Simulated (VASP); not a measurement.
# K2MnF4 (I4/mmm) in VASP: single point with r2SCAN

Aim: the single point of K2MnF4 with r2SCAN.

Program: VASP 6.6.1. These are calculated values, not measurements. Logs are shortened: lines on timing, memory, paths and dates and some standing lists are left out, and cuts for length are marked.

## 1. The crystal as given

The structure is tetragonal, space group I4/mmm (No. 139). Conventional cell: a = 4.098 Å, b = 4.098 Å, c = 12.580 Å, α = 90.00°, β = 90.00°, γ = 90.00°. F (site symmetry mmm) has 2 Mn at 2.05 Å as nearest neighbours. Around F (site symmetry 4mm) lie 1 Mn at 1.92 Å. K (site symmetry 4mm) is surrounded by 9 F at 2.57 to 2.90 Å. Mn (site symmetry 4/mmm) has 6 F at 1.92 to 2.05 Å as nearest neighbours.

The cell was built by a generator and needn't be a form met in nature.

## 2. Single point, r2SCAN

Contents of POSCAR:

```
K2MnF4
1.0
    0.0000000000      4.0981160000      0.0000000000
    4.0981160000      0.0000000000      0.0000000000
    2.0490580000      2.0490580000     -6.2899700000
F K Mn
4 2 1
Direct
    0.0000000000      0.5000000000      0.0000000000
    0.5000000000      0.0000000000      0.0000000000
    0.1523000000      0.1523000000      0.6954000000
    0.8477000000      0.8477000000      0.3046000000
    0.3569000000      0.3569000000      0.2862000000
    0.6431000000      0.6431000000      0.7138000000
    0.0000000000      0.0000000000      0.0000000000
```

Contents of INCAR.step1:

```
SYSTEM = K2MnF4
ALGO = Normal
EDIFF = 1E-4
ENCUT = 520
GGA = PE
ISMEAR = -1
LASPH = .TRUE.
LCHARG = .FALSE.
LREAL = .FALSE.
LWAVE = .TRUE.
NBANDS = 38
NELM = 100
PREC = Accurate
SIGMA = 0.0592
```

Contents of INCAR.step2:

```
SYSTEM = K2MnF4
ALGO = Normal
EDIFF = 1E-6
ENCUT = 520
ISIF = 2
ISMEAR = -1
ISTART = 1
LASPH = .TRUE.
LCHARG = .TRUE.
LELF = .TRUE.
LMIXTAU = .TRUE.
LREAL = .FALSE.
LVHAR = .TRUE.
LWAVE = .FALSE.
METAGGA = R2SCAN
NBANDS = 38
NELM = 100
PREC = Accurate
SIGMA = 0.0592
```

Contents of KPOINTS:

```
k-points
0
G
  5 5 5
  0 0 0
```

Potentials or basis: VASP PAW PBE potentials, release 64 (F, K_sv, Mn_pv).

Run with:

```bash
> cat potpaw_PBE.64/F/POTCAR potpaw_PBE.64/K_sv/POTCAR potpaw_PBE.64/Mn_pv/POTCAR > POTCAR
> cp INCAR.step1 INCAR
> mpirun -np 1 vasp_std > vasp.out
> cp INCAR.step2 INCAR
> mpirun -np 1 vasp_std > vasp.out
```

OUTCAR:

```text
SYSTEM = K2MnF4
   EDIFF = 1E-6
   ENCUT = 520
   ISIF = 2
   ISMEAR = -1
   ISTART = 1
   LASPH = .TRUE.
   LREAL = .FALSE.
   METAGGA = R2SCAN
   NELM = 100
   PREC = Accurate

 ion  position               nearest neighbor table
   1  0.000  0.500  0.000-   7 2.05   7 2.05   6 2.73   5 2.73   6 2.73   5 2.73
   2  0.500  0.000  0.000-   7 2.05   7 2.05   5 2.73   6 2.73   6 2.73   5 2.73
   3  0.152  0.152  0.695-   7 1.92   5 2.57
   4  0.848  0.848  0.305-   7 1.92   6 2.57
   5  0.357  0.357  0.286-   3 2.57   2 2.73   1 2.73   2 2.73   1 2.73   7 3.41   7 3.41   7 3.41
                             7 3.41   6 3.60
   6  0.643  0.643  0.714-   4 2.57   2 2.73   1 2.73   2 2.73   1 2.73   7 3.41   7 3.41   7 3.41
                             7 3.41   5 3.60
   7  0.000  0.000  0.000-   3 1.92   4 1.92   1 2.05   2 2.05   1 2.05   2 2.05   6 3.41   5 3.41
                             5 3.41   6 3.41   5 3.41   6 3.41   6 3.41   5 3.41

  LATTYP: Found a body centered tetragonal cell.
 ALAT       =     4.0981160000
 C/A-ratio  =     3.0696886081

  Lattice vectors:

 A1 = (  -2.0490580000,   2.0490580000,   6.2899700000)
 A2 = (   2.0490580000,  -2.0490580000,   6.2899700000)
 A3 = (   2.0490580000,   2.0490580000,  -6.2899700000)

Analysis of symmetry for initial positions (statically):
=====================================================================
 Subroutine PRICEL returns:
 Original cell was already a primitive cell.

 Routine SETGRP: Setting up the symmetry group for a
 body centered tetragonal supercell.

 Subroutine GETGRP returns: Found 16 space group operations
 (whereof 16 operations were pure point group operations)
 out of a pool of 16 trial point group operations.

The static configuration has the point symmetry D_4h.

Analysis of symmetry for dynamics (positions and initial velocities):
=====================================================================
 Subroutine PRICEL returns:
 Original cell was already a primitive cell.

 Routine SETGRP: Setting up the symmetry group for a
 body centered tetragonal supercell.

 Subroutine GETGRP returns: Found 16 space group operations
 (whereof 16 operations were pure point group operations)
 out of a pool of 16 trial point group operations.

The dynamic configuration has the point symmetry D_4h.

 Subroutine INISYM returns: Found 16 space group operations
 (whereof 16 operations are pure point group operations),
 and found     1 'primitive' translations

----------------------------------------------------------------------------------------

                                     Primitive cell

  volume of cell :     105.6372

  direct lattice vectors                    reciprocal lattice vectors
     0.000000000  4.098116000  0.000000000     0.000000000  0.244014567  0.079491635
     4.098116000  0.000000000  0.000000000     0.244014567  0.000000000  0.079491635
     2.049058000  2.049058000 -6.289970000     0.000000000  0.000000000 -0.158983270

  length of vectors
     4.098116000  4.098116000  6.925388074     0.256635985  0.256635985  0.158983270

  position of ions in fractional coordinates (direct lattice)
     0.000000000  0.500000000  0.000000000
     0.500000000  0.000000000  0.000000000
     0.152300000  0.152300000  0.695400000
     0.847700000  0.847700000  0.304600000
     0.356900000  0.356900000  0.286200000
     0.643100000  0.643100000  0.713800000
     0.000000000  0.000000000  0.000000000

  ion indices of the primitive-cell ions
   primitive index   ion index
                 1           1
                 2           2
                 3           3
                 4           4
                 5           5
                 6           6
                 7           7

----------------------------------------------------------------------------------------

 KPOINTS: k-points

Automatic generation of k-mesh.
 Grid dimensions read from file:
 generate k-points for:    5    5    5

 Generating k-lattice:

  Cartesian coordinates                     Fractional coordinates (reciprocal lattice)
     0.000000000  0.048802913  0.015898327     0.200000000  0.000000000 -0.000000000
     0.048802913  0.000000000  0.015898327     0.000000000  0.200000000 -0.000000000
     0.000000000  0.000000000 -0.031796654     0.000000000  0.000000000  0.200000000

  Length of vectors
     0.051327197  0.051327197  0.031796654

  Shift w.r.t. Gamma in fractional coordinates (k-lattice)
     0.000000000  0.000000000  0.000000000

 Subroutine IBZKPT returns following result:
 ===========================================

 Found     18 irreducible k-points:

 Following reciprocal coordinates:
            Coordinates               Weight
  0.000000  0.000000  0.000000      1.000000
  0.200000  0.000000  0.000000      8.000000
  0.400000  0.000000  0.000000      8.000000
  0.200000  0.200000  0.000000      8.000000
  0.400000  0.200000  0.000000     16.000000
 -0.400000  0.200000 -0.000000     16.000000
[... 10 lines left out ...]
  0.000000  0.000000  0.400000      2.000000
 -0.200000  0.000000  0.400000      4.000000
   k-points           NKPTS =     18   k-points in BZ     NKDIM =     18   number of bands    NBANDS=     38
   number of dos      NEDOS =    301   number of ions     NIONS =      7
   total plane-waves  NPLWV =  48600
   dimension x,y,z NGX =    30 NGY =   30 NGZ =   54
   dimension x,y,z NGXF=    60 NGYF=   60 NGZF=  108
   ions per type =               4   2   1
   NGX,Y,Z   is equivalent  to a cutoff of  12.17, 12.17, 12.96 a.u.
   NGXF,Y,Z  is equivalent  to a cutoff of  24.34, 24.34, 25.93 a.u.
 SYSTEM =  K2MnF4
   PREC   = accura    normal or accurate (medium, high low for compatibility)
   ISTART =      1    job   : 0-new  1-cont  2-samecut
   ICHARG =      0    charge: 1-file 2-atom 10-const
   ISPIN  =      1    spin polarized calculation?
   LNONCOLLINEAR =      F non collinear calculations
   LSORBIT =      F    spin-orbit coupling
   LASPH  =      T    aspherical Exc in radial PAW
   ENCUT  =  520.0 eV  38.22 Ry    6.18 a.u.   7.62  7.62 12.88*2*pi/ulx,y,z
   NELM   =    100;   NELMIN=  2; NELMDL=  0     # of ELM steps
   EDIFF  = 0.1E-05   stopping-criterion for ELM
   LREAL  =      F    real-space projection
   EDIFFG = 0.1E-04   stopping-criterion for IOM
   NSW    =      0    number of steps for IOM
   IBRION =     -1    ionic relax: 0-MD 1-quasi-New 2-CG
   NFREE  =      0    steps in history (QN), initial steepest desc. (CG)
   ISIF   =      2    stress and relaxation
   ISYM   =      2    0-nonsym 1-usesym 2-fastsym
   POTIM  = 0.5000    time-step for ionic-motion
   TEBEG  =    0.0;   TEEND  =   0.0 temperature during run
   PSTRESS=    0.0 pullay stress
   NELECT =      59.0000    total number of electrons
   NUPDOWN=      -1.0000    fix difference up-down
   EMIN   =  10.00;   EMAX   =-10.00  energy-range for DOS
   EFERMI =   0.00;   METHOD = LEGACY
   ISMEAR =    -1;   SIGMA  =   0.06  broadening in eV -4-tet -1-fermi 0-gaus
   EFERMI_NEDOS =   21; number of points for ismear=-14 and -15
   IALGO  =     38    algorithm
   IMIX   =      4    mixing-type and parameters
     AMIX     =   0.40;   BMIX     =  1.00
     AMIX_MAG =   1.60;   BMIX_MAG =  1.00
  volume/ion in A,a.u.               =      15.09       101.84
  Fermi-wavevector in a.u.,A,eV,Ry     =   1.348196  2.547722 24.730404  1.817633
  Thomas-Fermi vector in A             =   2.475885
   LORBIT       =      0    0 simple, 1 ext, 2 COOP (PROOUT), +10 PAW based schemes
   METAGGA = R2SCAN    functional components
   LHFCALC =     F    Hartree Fock is set to
   AEXX    =    0.0000 exact exchange contribution
   IVDW    =     0    specifies the selected vdW correction
   LEPSILON=     F    determine dielectric tensor
   LRPA    =     F    only Hartree local field effects (RPA)
 non-spin polarized calculation
  energy-cutoff  :      520.00
  volume of cell :      105.64
 maximum number of plane-waves:      2868
   NGX = 15   NGY = 15   NGZ = 25

 number of electron      59.0000002 magnetization

 Free energy of the ion-electron system (eV)
  ---------------------------------------------------
  ext. energy  EPLUGINS =         0.00000000
  ---------------------------------------------------
  free energy    TOTEN  =       -56.67662787 eV

  energy without entropy =      -56.57929005  energy(sigma->0) =      -56.62795896

 E-fermi :   3.0747     XC(G=0):  -9.8354

 val. band max:        3.0736918149   @ k =  -0.4000   0.0000   0.2000
 cond. band min:       3.0773980811   @ k =  -0.2000  -0.4000   0.2000
 fundamental gap:      0.0037062662
 Fermi energy:         3.0746520083

 k-point     1 :       0.0000    0.0000    0.0000
  band No.  band energies     occupation
      1     -46.4459      2.00000
      2     -46.2531      2.00000
      3     -46.2526      2.00000
      4     -29.2952      2.00000
      5     -29.2262      2.00000
      6     -23.7206      2.00000
[... 30 lines left out ...]
     37       9.0524      0.00000
     38      10.1389      0.00000

 k-point     2 :       0.2000    0.0000    0.0000
  band No.  band energies     occupation
      1     -46.4459      2.00000
      2     -46.2547      2.00000
      3     -46.2530      2.00000
      4     -29.2835      2.00000
      5     -29.2269      2.00000
      6     -23.6780      2.00000
[... 30 lines left out ...]
     37       9.4599      0.00000
     38      10.2738      0.00000

 k-point     3 :       0.4000    0.0000    0.0000
  band No.  band energies     occupation
      1     -46.4458      2.00000
      2     -46.2581      2.00000
      3     -46.2529      2.00000
      4     -29.2620      2.00000
      5     -29.2305      2.00000
      6     -23.5990      2.00000
[... 30 lines left out ...]
     37      10.0274      0.00000
     38      10.4480      0.00000

 k-point     4 :       0.2000    0.2000    0.0000
  band No.  band energies     occupation
      1     -46.4458      2.00000
      2     -46.2551      2.00000
      3     -46.2547      2.00000
      4     -29.2711      2.00000
      5     -29.2292      2.00000
      6     -23.6360      2.00000
[... 30 lines left out ...]
     37       9.6880      0.00000
     38      10.3251      0.00000
[... 457 lines left out ...]
      4     -29.2583      2.00000
      5     -29.2419      2.00000
      6     -23.6433      2.00000
[... 30 lines left out ...]
     37       9.6376      0.00000
     38      10.3783      0.00000

 k-point    17 :       0.0000    0.0000    0.4000
  band No.  band energies     occupation
      1     -46.4459      2.00000
      2     -46.2531      2.00000
      3     -46.2526      2.00000
      4     -29.2714      2.00000
      5     -29.2499      2.00000
      6     -23.7352      2.00000
[... 30 lines left out ...]
     37       9.7040      0.00000
     38      10.0497      0.00000

 k-point    18 :      -0.2000    0.0000    0.4000
  band No.  band energies     occupation
      1     -46.4459      2.00000
      2     -46.2547      2.00000
      3     -46.2530      2.00000
      4     -29.2556      2.00000
      5     -29.2546      2.00000
      6     -23.6912      2.00000
[... 30 lines left out ...]
     37      10.0146      0.00000
     38      10.0644      0.00000

------------------------ aborting loop because EDIFF is reached ----------------------------------------

  FORCE on cell =-STRESS in cart. coord.  units (eV):
  Direction    XX          YY          ZZ          XY          YZ          ZX
  --------------------------------------------------------------------------------------
  -------------------------------------------------------------------------------------
  Total       -2.3555985     -2.3555985      3.2077282      0.0000000      0.0000000      0.0000000
  in kB      -35.7268545    -35.7268545     48.6509214      0.0000000      0.0000000      0.0000000
  external PRESSURE =      -7.6009292 kB  Pullay stress =       0.0000000 kB

 VOLUME and BASIS-vectors are now :
 -----------------------------------------------------------------------------
  energy-cutoff  :      520.00
  volume of cell :      105.64
      direct lattice vectors                 reciprocal lattice vectors
     0.000000000  4.098116000  0.000000000     0.000000000  0.244014567  0.079491635
     4.098116000  0.000000000  0.000000000     0.244014567  0.000000000  0.079491635
     2.049058000  2.049058000 -6.289970000     0.000000000  0.000000000 -0.158983270

 POSITION                                       TOTAL-FORCE (eV/Angst)
 -----------------------------------------------------------------------------------
      2.04906      0.00000      0.00000        -0.000000     -0.000000      0.000000
      0.00000      2.04906      0.00000        -0.000000      0.000000      0.000000
      2.04906      2.04906     -4.37405         0.000000      0.000000      0.737005
      4.09812      4.09812     -1.91592        -0.000000     -0.000000     -0.737005
      2.04906      2.04906     -1.80019         0.000000      0.000000      0.038172
      4.09812      4.09812     -4.48978        -0.000000     -0.000000     -0.038172
      0.00000      0.00000      0.00000         0.000000      0.000000      0.000000
 -----------------------------------------------------------------------------------
    total drift:                                0.000000      0.000000     -0.000000

  FREE ENERGIE OF THE ION-ELECTRON SYSTEM (eV)
  ---------------------------------------------------
  free  energy   TOTEN  =       -56.6766278679 eV

  energy  without entropy=      -56.5792900503  energy(sigma->0) =      -56.62795896
```

Run time: 3.9 min. Hardware: 1 thread of Intel Xeon Platinum 8259CL at 2.50GHz (Skylake/Cascade Lake), shared host; peak memory 0.26 GiB.

What came out:

```yaml
Free_energy: -56.6766 eV
Pressure: -0.8 GPa
Largest_force: 0.737 eV/Å
Band_gap_on_the_k_mesh: none (metal or under the smearing width)
```

Forces in eV/Å, atoms in the order of the input:
```
F    0.000  0.000  0.000
F    0.000  0.000  0.000
F    0.000  0.000  0.737
F    0.000  0.000 -0.737
K    0.000  0.000  0.038
K    0.000  0.000 -0.038
Mn   0.000  0.000  0.000
```

Stress tensor (GPa, compression positive):
```
-3.57  0.00  0.00
 0.00 -3.57  0.00
 0.00  0.00  4.87
```

Caveat: the PAW data sets were made with another functional, which shifts forces and pressure a little; an odd number of electrons without spin polarisation forces a metal; a magnetic or distorted state may lie lower; the run has no spin polarisation; semilocal functionals often make such compounds metallic where correlation or magnetic order opens a gap, which also shifts bond lengths. Spin polarisation is off, so any magnetic state and its effect on volume and gap are missing.
